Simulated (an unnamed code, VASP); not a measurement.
# Al3Sb2P in VASP and in the unnamed code

```
Al Sb P
1.0
     4.44542    0.00000    0.00000
    -2.22271    3.84984    0.00000
     0.00000    0.00000    7.84124
Al Sb P
3 2 1
Direct
  0.66667 0.33333 0.01303
  0.66667 0.33333 0.46133
  0.00000 0.00000 0.54362
  0.33333 0.66667 0.77140
  0.33333 0.66667 0.23737
  0.00000 0.00000 0.97325
```

Change from the starting cell: species swapped into the Y2Ga3Ni type (P3m1, No. 156).

Alike in both runs: task relaxation of cell and atoms; functional PBE; k mesh 6 × 6 × 2; occupations gaussian, width 0.1 eV; no spin polarisation.

|  | VASP | unnamed code |
| --- | --- | --- |
| version | VASP 6.6.1 | unnamed code |
| potentials or method | VASP PAW PBE potentials, release 64 (Al, Sb, P) | scalar-relativistic, plane waves, PAW |
| plane-wave cutoff (eV) | 600 | 420 |
| valence electrons in the cell | 24 | 44 |

```tsv
	VASP	unnamed code	unnamed code less VASP
gap on the k mesh at the Fermi level, each at its own relaxed structure (eV)	none	none	-
relaxed volume (Å³/atom)	22.25	22.08	-0.173
relaxed cell length with the largest relative difference (Å)	10.755	10.711	-0.0434
energy change over the relaxation (meV/atom)	-159	-161	-2.4
```

A gap of «none» marks a metal or a gap that the smearing closes. The two sets of potentials don't hold the same shells in valence.

Caveats: the k mesh is coarse (spacing up to 0.40 Å⁻¹), so the values aren't converged. Spin-orbit coupling is left out, which matters for the levels of Sb.

Run times:

|  | VASP | unnamed code |
| --- | --- | --- |
| wall time | not given | 285 s |
| run on | 1 core | 1 thread |
| processor | Intel Xeon 6975P-C (Granite Rapids) | AMD EPYC (Zen 3) |
| launch command | `mpirun -np 1 vasp_std > vasp.out` | `dft run input.yaml --threads 1 --pin off --max-ram 2560MiB --backend cpu --events-out ev --progress --plain --runs-dir out` |

Each run was timed once on a shared host, so it is rough. The unnamed code's time covers its whole relaxation, of 25 steps. The unnamed code was a development build. These times show the scale of the cost.
